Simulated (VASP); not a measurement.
```xyz
3
Lattice="0.0000 2.6558 2.6558 2.6558 0.0000 2.6558 2.6558 2.6558 0.0000" Properties=species:S:1:pos:R:3 pbc="T T T"
Co     0.0000     0.0000     0.0000
Si     1.3279     1.3279     1.3279
Si     3.9837     3.9837     3.9837
```

The numbers are results of r2SCAN meta-GGA, VASP's PBE PAW potentials (set 64) (plane waves; VASP 6.6.1), not measurements. Settings: 480 eV cut-off, 14×14×14 Γ-centred mesh, first-order Methfessel-Paxton smearing of 0.10 eV, potentials Co Si.

Each row applies one change to this cell, which was relaxed at other settings and keeps the small stress of the first row; at a fixed cut-off the stress holds a Pulay part, so it need not integrate to ΔE exactly. Stress is in GPa, positive when the cell is compressed.

```csv
change,ΔE (meV/atom),σxx,σyy,σzz,"largest shear component, with its sign (GPa)",largest force (eV/Å)
none,0.0,0.27,0.27,0.27,0.00,0.000
isotropic strain of +0.5 %,1.4,-2.62,-2.62,-2.62,0.00,0.000
isotropic strain of -0.5 %,2.1,3.37,3.37,3.37,0.00,0.000
isotropic strain of +1.0 %,6.1,-5.30,-5.30,-5.30,0.00,0.000
isotropic strain of -1.0 %,7.9,6.71,6.71,6.71,0.00,0.000
isotropic strain of +1.5 %,14.0,-7.79,-7.79,-7.79,0.00,0.000
isotropic strain of -1.5 %,?,?,?,?,?,?
isotropic strain of +2.0 %,24.8,-10.09,-10.09,-10.09,0.00,0.000
isotropic strain of -2.0 %,31.3,14.12,14.12,14.12,0.00,0.000
isotropic strain of +2.5 %,38.4,-12.22,-12.22,-12.22,0.00,0.000
isotropic strain of -2.5 %,?,?,?,?,?,?
isotropic strain of +3.0 %,54.7,-14.18,-14.18,-14.18,0.00,0.000
isotropic strain of -3.0 %,71.9,22.63,22.63,22.63,0.00,0.000
```

Some entries are withheld; supply them.

- isotropic strain of -2.5 %, ΔE (meV/atom): 49.4
- isotropic strain of -2.5 %, σxx: 18.23
- isotropic strain of -2.5 %, σyy: 18.23
- isotropic strain of -2.5 %, σzz: 18.23
- isotropic strain of -2.5 %, largest shear component, with its sign (GPa): 0.00
- isotropic strain of -2.5 %, largest force (eV/Å): 0.000
- isotropic strain of -1.5 %, ΔE (meV/atom): 17.6
- isotropic strain of -1.5 %, σxx: 10.29
- isotropic strain of -1.5 %, σyy: 10.29
- isotropic strain of -1.5 %, σzz: 10.29
- isotropic strain of -1.5 %, largest shear component, with its sign (GPa): 0.00
- isotropic strain of -1.5 %, largest force (eV/Å): 0.000

Failed runs are left out, and for metals the shear rows, which the mesh's noise covers.

The compound is CoSi2 in the fluorite structure. The run is not spin-polarised, so no magnetic state was tried. The electron count is odd and the run is not spin-polarised, which forces a metal.
